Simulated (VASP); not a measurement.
Enthalpies of PbSe started in several structure types, each of which keeps its space group, in meV/atom over the rock salt form. Method: PBEsol GGA, VASP's PBE PAW potentials (set 64) (plane waves; VASP).

```json
[
 {"P (GPa)": "0", "rock salt": "0", "zinc blende": "265", "CsCl type": "205"},
 {"P (GPa)": "5", "rock salt": "0", "zinc blende": "561", "CsCl type": "118"},
 {"P (GPa)": "10", "rock salt": "0", "zinc blende": "810", "CsCl type": "40"},
 {"P (GPa)": "20", "rock salt": "0", "zinc blende": "1219", "CsCl type": "-104"},
 {"P (GPa)": "30", "rock salt": "0", "zinc blende": "1553", "CsCl type": "-237"},
 {"P (GPa)": "45", "rock salt": "0", "zinc blende": "1970", "CsCl type": "-419"}
]
```

**Question.** Which of these forms is stable at each pressure?

**Answer.** The rock salt form is lowest at zero pressure; CsCl type takes over from rock salt near 13 GPa (by linear interpolation, static lattice, among these forms alone).

Structures that changed their space group on the way, and pressures that one of them lacks, are left out.
